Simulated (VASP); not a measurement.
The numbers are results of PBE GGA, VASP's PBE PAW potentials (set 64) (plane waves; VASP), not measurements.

The input files of a VASP run:

### POSCAR
```
Ag(210) slab
1.0
  5.0795965269   0.0000000000   0.0000000000
  3.3863973466   3.7861072493   0.0000000000
  0.0000000000   0.0000000000  24.4848115427
Ag
10
Cart
  5.4903173956   2.4553443817   8.1778260726
  8.0443840819   3.5975576340   8.9706510967
  2.1349858471   0.9547946188   9.8583291544
  4.6399604615   2.0750532309  10.8651657428
  7.1812554875   3.2115548235  11.7857525698
  1.2847383860   0.5745524258  12.6990589729
  3.8260334120   1.7110540184  13.6196457999
  6.3310080264   2.8313126305  14.6264823883
  0.4216097916   0.1885496153  15.5141604460
  2.9756764779   1.3307628676  16.3069854701
```

INCAR:
```
ALGO = Normal
DIPOL = 0.5 0.5 0.5
EDIFF = 1E-6
ENCUT = 400
GGA = PE
IDIPOL = 3
ISMEAR = 1
LASPH = .TRUE.
LCHARG = .FALSE.
LDIPOL = .TRUE.
LMAXMIX = 4
LORBIT = 11
LREAL = .FALSE.
LVHAR = .TRUE.
LWAVE = .FALSE.
NELM = 100
NELMIN = 4
PREC = Normal
SIGMA = 0.1
SYSTEM = Ag(210) slab
```

File KPOINTS:
```
Regular mesh
0
gamma
7 7 1
0 0 0
```

POTCAR, in this order: Ag (PBE.64 set). Program: vasp_std. Read from the step before: WAVECAR.

### Question
Estimate the energy per atom (σ→0), band gap (on the k-mesh).

### Answer

```json
{
  "energy per atom (σ→0)": "-2.505 eV/atom",
  "band gap (on the k-mesh)": "none (metal, semimetal or under 0.01 eV)"
}
```

**OSZICAR**
```
       N       E                     dE             d eps       ncg     rms          rms(c)
DAV:   1    -0.250542640445E+02   -0.25054E+02   -0.16927E-05  2210   0.244E-02    0.678E-03
DAV:   2    -0.250542636377E+02    0.40679E-06   -0.20955E-06  1434   0.190E-02    0.173E-03
DAV:   3    -0.250542635558E+02    0.81991E-07   -0.34535E-07  1292   0.405E-03    0.112E-03
DAV:   4    -0.250542635271E+02    0.28673E-07   -0.13831E-07  1260   0.228E-03
   1 F= -.25054264E+02 E0= -.25053586E+02  d E =-.203390E-02
```

The cell is a thin slab with vacuum, built from Ag (fcc): (210) face.
